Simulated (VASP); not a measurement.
# Zr2CO2 in VASP: single point with r2SCAN+rVV10

Aim: the single point of Zr2CO2 with r2SCAN+rVV10.

All numbers are computed with VASP 6.6.1; they aren't measurements. Logs are shortened: lines on timing, memory, paths and dates and some standing lists are left out, and cuts for length are marked.

### Step 1. The structure

The cell holds a slab with vacuum, 5 atoms: a = 3.234 Å, b = 3.234 Å, c = 25.920 Å, α = 90.00°, β = 90.00°, γ = 120.00°.

The cell was built by a generator and needn't be a form met in nature.

### Step 2. Single point, r2SCAN+rVV10

The input, POSCAR:

```
Zr2CO2
1.0
    3.2341236235      0.0000000000      0.0000000000
   -1.6170618117      2.8008332169      0.0000000000
    0.0000000000      0.0000000000     25.9200000000
O Zr C
2 2 1
Direct
    0.3333333333      0.6666666667      0.5270372786
    0.0000000000      0.0000000000      0.7080127021
    0.0000000000      0.0000000000      0.5632072180
    0.3333333333      0.6666666667      0.6717338601
    0.6666666667      0.3333333333      0.6174784439
```

The input, INCAR.step1:

```
PREC = Accurate
ENCUT = 520
ISMEAR = 0
SIGMA = 0.04
LREAL = F
LASPH = T
NELM = 100
LDIPOL = T
IDIPOL = 3
DIPOL = 0.5 0.5 0.617
NBANDS = 28
GGA = PE
ALGO = Normal
EDIFF = 1E-4
LWAVE = T
LCHARG = F
```

The input, INCAR.step2:

```
PREC = Accurate
ENCUT = 520
EDIFF = 1E-6
ISMEAR = 0
SIGMA = 0.04
LREAL = F
LASPH = T
NELM = 100
ALGO = Normal
ISIF = 2
LWAVE = F
LCHARG = F
LDIPOL = T
IDIPOL = 3
DIPOL = 0.5 0.5 0.617
METAGGA = R2SCAN
LMIXTAU = T
LUSE_VDW = T
IVDW_NL = 2
BPARAM = 11.95
CPARAM = 0.0093
NBANDS = 28
ISTART = 1
```

The input, KPOINTS:

```
Automatic mesh
0
Gamma
  12 12 1
```

Potentials or basis: VASP PAW PBE potentials, release 64 (O, Zr_sv, C).

Run with:

```console
$ cat potpaw_PBE.64/O/POTCAR potpaw_PBE.64/Zr_sv/POTCAR potpaw_PBE.64/C/POTCAR > POTCAR
$ cp INCAR.step1 INCAR
$ mpirun -np 1 vasp_std > vasp.out
$ cp INCAR.step2 INCAR
$ mpirun -np 1 vasp_std > vasp.out
```

OUTCAR:

```text
PREC = Accurate
   ENCUT = 520
   EDIFF = 1E-6
   ISMEAR = 0
   LREAL = F
   LASPH = T
   NELM = 100
   ISIF = 2
   METAGGA = R2SCAN
   IVDW_NL = 2
   BPARAM = 11.95
   ISTART = 1

 ion  position               nearest neighbor table
   1  0.333  0.667  0.527-   3 2.09   3 2.09   3 2.09
   2  0.000  0.000  0.708-   4 2.09   4 2.09   4 2.09
   3  0.000  0.000  0.563-   1 2.09   1 2.09   1 2.09   5 2.34   5 2.34   5 2.34   4 3.38   4 3.38
                             4 3.38
   4  0.333  0.667  0.672-   2 2.09   2 2.09   2 2.09   5 2.34   5 2.34   5 2.34   3 3.38   3 3.38
                             3 3.38
   5  0.667  0.333  0.617-   4 2.34   4 2.34   4 2.34   3 2.34   3 2.34   3 2.34

  LATTYP: Found a hexagonal cell.
 ALAT       =     3.2341236235
 C/A-ratio  =     8.0145359354

  Lattice vectors:

 A1 = (   3.2341236235,   0.0000000000,   0.0000000000)
 A2 = (  -1.6170618117,   2.8008332169,   0.0000000000)
 A3 = (   0.0000000000,   0.0000000000,  25.9200000000)

Analysis of symmetry for initial positions (statically):
=====================================================================
 Subroutine PRICEL returns:
 Original cell was already a primitive cell.

 Routine SETGRP: Setting up the symmetry group for a
 hexagonal supercell.

 Subroutine GETGRP returns: Found  6 space group operations
 (whereof  6 operations were pure point group operations)
 out of a pool of 24 trial point group operations.

The static configuration has the point symmetry C_3v.

Analysis of symmetry for dynamics (positions and initial velocities):
=====================================================================
 Subroutine PRICEL returns:
 Original cell was already a primitive cell.

 Routine SETGRP: Setting up the symmetry group for a
 hexagonal supercell.

 Subroutine GETGRP returns: Found  6 space group operations
 (whereof  6 operations were pure point group operations)
 out of a pool of 24 trial point group operations.

The dynamic configuration has the point symmetry C_3v.

 Subroutine INISYM returns: Found  6 space group operations
 (whereof  6 operations are pure point group operations),
 and found     1 'primitive' translations

----------------------------------------------------------------------------------------

                                     Primitive cell

  volume of cell :     234.7896

  direct lattice vectors                    reciprocal lattice vectors
     3.234123623  0.000000000  0.000000000     0.309202775  0.178518306  0.000000000
    -1.617061812  2.800833217  0.000000000     0.000000000  0.357036611  0.000000000
     0.000000000  0.000000000 25.920000000     0.000000000  0.000000000  0.038580247

  length of vectors
     3.234123623  3.234123623 25.920000000     0.357036611  0.357036611  0.038580247

  position of ions in fractional coordinates (direct lattice)
     0.333333333  0.666666667  0.527037279
     0.000000000  0.000000000  0.708012702
     0.000000000  0.000000000  0.563207218
     0.333333333  0.666666667  0.671733860
     0.666666667  0.333333333  0.617478444

  ion indices of the primitive-cell ions
   primitive index   ion index
                 1           1
                 2           2
                 3           3
                 4           4
                 5           5

----------------------------------------------------------------------------------------

 KPOINTS: Automatic mesh

Automatic generation of k-mesh.
 Grid dimensions read from file:
 generate k-points for:   12   12    1

 Generating k-lattice:

  Cartesian coordinates                     Fractional coordinates (reciprocal lattice)
     0.025766898  0.014876525  0.000000000     0.083333333  0.000000000  0.000000000
     0.000000000  0.029753051  0.000000000     0.000000000  0.083333333  0.000000000
     0.000000000  0.000000000  0.038580247     0.000000000  0.000000000  1.000000000

  Length of vectors
     0.029753051  0.029753051  0.038580247

  Shift w.r.t. Gamma in fractional coordinates (k-lattice)
     0.000000000  0.000000000  0.000000000

 Subroutine IBZKPT returns following result:
 ===========================================

 Found     19 irreducible k-points:

 Following reciprocal coordinates:
            Coordinates               Weight
  0.000000  0.000000  0.000000      1.000000
  0.083333  0.000000  0.000000      6.000000
  0.166667  0.000000  0.000000      6.000000
  0.250000  0.000000  0.000000      6.000000
  0.333333  0.000000  0.000000      6.000000
  0.416667  0.000000  0.000000      6.000000
[... 11 lines left out ...]
  0.333333  0.250000  0.000000     12.000000
  0.333333  0.333333  0.000000      2.000000
   k-points           NKPTS =     19   k-points in BZ     NKDIM =     19   number of bands    NBANDS=     28
   number of dos      NEDOS =    301   number of ions     NIONS =      5
   total plane-waves  NPLWV = 112896
   dimension x,y,z NGX =    24 NGY =   24 NGZ =  196
   dimension x,y,z NGXF=    48 NGYF=   48 NGZF=  392
   ions per type =               2   2   1
   NGX,Y,Z   is equivalent  to a cutoff of  12.34, 12.34, 12.57 a.u.
   NGXF,Y,Z  is equivalent  to a cutoff of  24.67, 24.67, 25.14 a.u.
 SYSTEM =  unknown system
   PREC   = accura    normal or accurate (medium, high low for compatibility)
   ISTART =      1    job   : 0-new  1-cont  2-samecut
   ICHARG =      0    charge: 1-file 2-atom 10-const
   ISPIN  =      1    spin polarized calculation?
   LNONCOLLINEAR =      F non collinear calculations
   LSORBIT =      F    spin-orbit coupling
   LASPH  =      T    aspherical Exc in radial PAW
   ENCUT  =  520.0 eV  38.22 Ry    6.18 a.u.   6.01  6.01 48.19*2*pi/ulx,y,z
   NELM   =    100;   NELMIN=  2; NELMDL=  0     # of ELM steps
   EDIFF  = 0.1E-05   stopping-criterion for ELM
   LREAL  =      F    real-space projection
[... 7 lines left out ...]
   TEBEG  =    0.0;   TEEND  =   0.0 temperature during run
   PSTRESS=    0.0 pullay stress
   NELECT =      40.0000    total number of electrons
   NUPDOWN=      -1.0000    fix difference up-down
   EMIN   =  10.00;   EMAX   =-10.00  energy-range for DOS
   EFERMI =   0.00;   METHOD = LEGACY
   ISMEAR =     0;   SIGMA  =   0.04  broadening in eV -4-tet -1-fermi 0-gaus
   EFERMI_NEDOS =   21; number of points for ismear=-14 and -15
   IALGO  =     38    algorithm
   IMIX   =      4    mixing-type and parameters
     AMIX     =   0.40;   BMIX     =  1.00
     AMIX_MAG =   1.60;   BMIX_MAG =  1.00
  volume/ion in A,a.u.               =      46.96       316.89
  Fermi-wavevector in a.u.,A,eV,Ry     =   0.907546  1.715013 11.206294  0.823639
  Thomas-Fermi vector in A             =   2.031366
   LORBIT       =      0    0 simple, 1 ext, 2 COOP (PROOUT), +10 PAW based schemes
   METAGGA = R2SCAN    functional components
   LHFCALC =     F    Hartree Fock is set to
   AEXX    =    0.0000 exact exchange contribution
   IVDW_NL    =     2    kernel type
   BPARAM     =11.9500
   IVDW    =     0    specifies the selected vdW correction
   LEPSILON=     F    determine dielectric tensor
   LRPA    =     F    only Hartree local field effects (RPA)
 non-spin polarized calculation
 Gauss-broadening in eV      SIGMA  =   0.04
  energy-cutoff  :      520.00
  volume of cell :      234.79
 maximum number of plane-waves:      6426
   NGX = 13   NGY = 13   NGZ = 97

 number of electron      40.0000011 magnetization

 dipolmoment           0.000000      0.000000      0.001307 electrons x Angstroem

 Free energy of the ion-electron system (eV)
  ---------------------------------------------------
  ext. energy  EPLUGINS =         0.00000000
  ---------------------------------------------------
  free energy    TOTEN  =       -78.50756704 eV

  energy without entropy =      -78.50756704  energy(sigma->0) =      -78.50756704

 E-fermi :  -1.7000     XC(G=0):  -3.5461

 val. band max:       -1.9528573831   @ k =   0.0000   0.0000   0.0000
 cond. band min:      -0.8840534897   @ k =   0.5000   0.0000   0.0000
 fundamental gap:      1.0688038934
 Fermi energy:        -1.7000350468

 k-point     1 :       0.0000    0.0000    0.0000
  band No.  band energies     occupation
      1     -52.3045      2.00000
      2     -52.2608      2.00000
      3     -30.0700      2.00000
      4     -29.6896      2.00000
      5     -29.3100      2.00000
      6     -29.3100      2.00000
[... 20 lines left out ...]
     27       3.0240      0.00000
     28       3.5185      0.00000

 k-point     2 :       0.0833    0.0000    0.0000
  band No.  band energies     occupation
      1     -52.2967      2.00000
      2     -52.2543      2.00000
      3     -30.0468      2.00000
      4     -29.7021      2.00000
      5     -29.3755      2.00000
      6     -29.3604      2.00000
[... 20 lines left out ...]
     27       3.1888      0.00000
     28       3.4534      0.00000

 k-point     3 :       0.1667    0.0000    0.0000
  band No.  band energies     occupation
      1     -52.2750      2.00000
      2     -52.2363      2.00000
      3     -29.9831      2.00000
      4     -29.7894      2.00000
      5     -29.5940      2.00000
      6     -29.4642      2.00000
[... 20 lines left out ...]
     27       3.4139      0.00000
     28       3.6365      0.00000

 k-point     4 :       0.2500    0.0000    0.0000
  band No.  band energies     occupation
      1     -52.2448      2.00000
      2     -52.2120      2.00000
      3     -30.0077      2.00000
      4     -29.9309      2.00000
      5     -29.8360      2.00000
      6     -29.4923      2.00000
[... 20 lines left out ...]
     27       3.7865      0.00000
     28       4.2048      0.00000

 k-point     5 :       0.3333    0.0000    0.0000
  band No.  band energies     occupation
      1     -52.2137      2.00000
      2     -52.1883      2.00000
      3     -30.2555      2.00000
      4     -30.1565      2.00000
      5     -29.7695      2.00000
      6     -29.4860      2.00000
[... 20 lines left out ...]
     27       4.4067      0.00000
     28       4.6357      0.00000

 k-point     6 :       0.4167    0.0000    0.0000
  band No.  band energies     occupation
      1     -52.1899      2.00000
      2     -52.1717      2.00000
      3     -30.4374      2.00000
      4     -30.3368      2.00000
      5     -29.6826      2.00000
      6     -29.5249      2.00000
[... 308 lines left out ...]
      5     -29.7259      2.00000
      6     -29.6286      2.00000
[... 20 lines left out ...]
     27       4.5253      0.00000
     28       5.8087      0.00000

 k-point    17 :       0.2500    0.2500    0.0000
  band No.  band energies     occupation
      1     -52.1810      2.00000
      2     -52.1659      2.00000
      3     -30.2909      2.00000
      4     -30.2657      2.00000
      5     -29.7544      2.00000
      6     -29.6708      2.00000
[... 20 lines left out ...]
     27       4.4891      0.00000
     28       5.7397      0.00000

 k-point    18 :       0.3333    0.2500    0.0000
  band No.  band energies     occupation
      1     -52.1676      2.00000
      2     -52.1591      2.00000
      3     -30.3208      2.00000
      4     -30.2816      2.00000
      5     -29.8607      2.00000
      6     -29.7498      2.00000
[... 20 lines left out ...]
     27       4.7628      0.00000
     28       5.7214      0.00000

 k-point    19 :       0.3333    0.3333    0.0000
  band No.  band energies     occupation
      1     -52.1616      2.00000
      2     -52.1577      2.00000
      3     -30.2699      2.00000
      4     -30.2613      2.00000
      5     -29.9539      2.00000
      6     -29.8209      2.00000
[... 20 lines left out ...]
     27       5.2664      0.00000
     28       5.2692      0.00000

------------------------ aborting loop because EDIFF is reached ----------------------------------------

 vacuum level on the upper side and lower side of the slab       (xc-potential included)         0.041         0.001

  FORCE on cell =-STRESS in cart. coord.  units (eV):
  Direction    XX          YY          ZZ          XY          YZ          ZX
  --------------------------------------------------------------------------------------
  -------------------------------------------------------------------------------------
  Total        4.4805919      4.4805919      0.1449181      0.0000000      0.0000000     -0.0000000
  in kB       30.5750451     30.5750451      0.9889045      0.0000000      0.0000000     -0.0000000
  external PRESSURE =      20.7129982 kB  Pullay stress =       0.0000000 kB

 VOLUME and BASIS-vectors are now :
 -----------------------------------------------------------------------------
  energy-cutoff  :      520.00
  volume of cell :      234.79
      direct lattice vectors                 reciprocal lattice vectors
     3.234123623  0.000000000  0.000000000     0.309202775  0.178518306  0.000000000
    -1.617061812  2.800833217  0.000000000     0.000000000  0.357036611  0.000000000
     0.000000000  0.000000000 25.920000000     0.000000000  0.000000000  0.038580247

 POSITION                                       TOTAL-FORCE (eV/Angst)
 -----------------------------------------------------------------------------------
     -0.00000      1.86722     13.66081        -0.000000      0.000000     -0.084661
      0.00000      0.00000     18.35169        -0.000000      0.000000      0.043539
      0.00000      0.00000     14.59833        -0.000000     -0.000000      0.056361
     -0.00000      1.86722     17.41134         0.000000     -0.000000     -0.013621
      1.61706      0.93361     16.00504        -0.000000     -0.000000     -0.001619
 -----------------------------------------------------------------------------------
    total drift:                                0.000000     -0.000000      0.002541

  FREE ENERGIE OF THE ION-ELECTRON SYSTEM (eV)
  ---------------------------------------------------
  free  energy   TOTEN  =       -78.5075670444 eV

  energy  without entropy=      -78.5075670444  energy(sigma->0) =      -78.50756704

 vacuum level on the upper side and lower side of the slab         3.677         3.649
```

Wall time 14 min (1 thread of Intel Xeon Platinum 8488C (Sapphire Rapids), shared host); peak memory 0.83 GiB.

What came out:

```
Free energy            : -78.5076 eV
Largest force          : 0.085 eV/Å
Band gap on the k mesh : 1.07 eV, indirect (least direct gap 2.08 eV)
```

Forces on the atoms (eV/Å):
```
O    0.000  0.000 -0.085
O    0.000  0.000  0.044
Zr   0.000  0.000  0.056
Zr   0.000  0.000 -0.014
C    0.000  0.000 -0.002
```

Caveat: the PAW data sets were made with another functional, which shifts forces and pressure a little. r2SCAN opens gaps a little over a GGA but as a rule still falls short of measured ones.
